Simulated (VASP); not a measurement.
Input:

```yaml
crystal:
  lattice:
    - [1.21215, -2.09950, 0.00000]
    - [1.21215, 2.09950, 0.00000]
    - [0.00000, 0.00000, 3.90891]
  atoms:
    - { symbol: Co, position: [0.33333, 0.66667, 0.25000], spin: 1.5 }
    - { symbol: Co, position: [0.66667, 0.33333, 0.75000], spin: 1.5 }
```

All values below come from LDA (Ceperley-Alder, Perdew-Zunger), VASP's LDA PAW potentials (set 64) (plane waves; VASP 6.6.1). Run with 480 eV cut-off, 24×24×12 Γ-centred mesh, first-order Methfessel-Paxton smearing of 0.10 eV, potentials Co.

Each row applies one change to this cell, which was relaxed at other settings and keeps the small stress of the first row; at a fixed cut-off the stress holds a Pulay part, so it need not integrate to ΔE exactly. Stress is in GPa, positive when the cell is compressed.

```
change                      ΔE (meV/atom)     σxx     σyy     σzz  largest shear component, with its sign (GPa)  largest force (eV/Å)  moment (μB)
--------------------------  -------------  ------  ------  ------  --------------------------------------------  --------------------  -----------
none                                  0.0    0.63    0.63    0.47                                          0.00                 0.000         2.98
isotropic strain of +0.5 %            1.4   -3.40   -3.40   -3.49                                          0.00                 0.000         3.00
isotropic strain of -0.5 %            2.5    5.02    5.02    4.79                                          0.00                 0.000         2.97
isotropic strain of +1.0 %            6.4   -7.14   -7.14   -7.17                                          0.00                 0.000         3.02
isotropic strain of -1.0 %            9.1    9.76    9.76    9.47                                          0.00                 0.000         2.95
isotropic strain of +1.5 %           14.8  -10.61  -10.61  -10.59                                          0.00                 0.000         3.03
isotropic strain of -1.5 %           20.1   14.82   14.82   14.49                                          0.00                 0.000         2.93
isotropic strain of +2.0 %           26.6  -13.80  -13.80  -13.80                                          0.00                 0.000         3.05
isotropic strain of -2.0 %           35.8   20.08   20.08   19.74                                          0.00                 0.000         2.89
isotropic strain of +2.5 %           41.4  -16.70  -16.70  -16.76                                          0.00                 0.000         3.07
isotropic strain of -2.5 %           56.1   25.35   25.35   25.01                                          0.00                 0.000         2.81
isotropic strain of +3.0 %           59.2  -19.31  -19.31  -19.46                                          0.00                 0.000         3.09
isotropic strain of -3.0 %           80.8   30.00   30.00   29.80                                          0.00                 0.000         2.62
```

Failed runs are left out, and for metals the shear rows, which the mesh's noise covers.

The compound is Co in the hcp structure. The spin order is the one that the start imposed; others were not tried in this run.
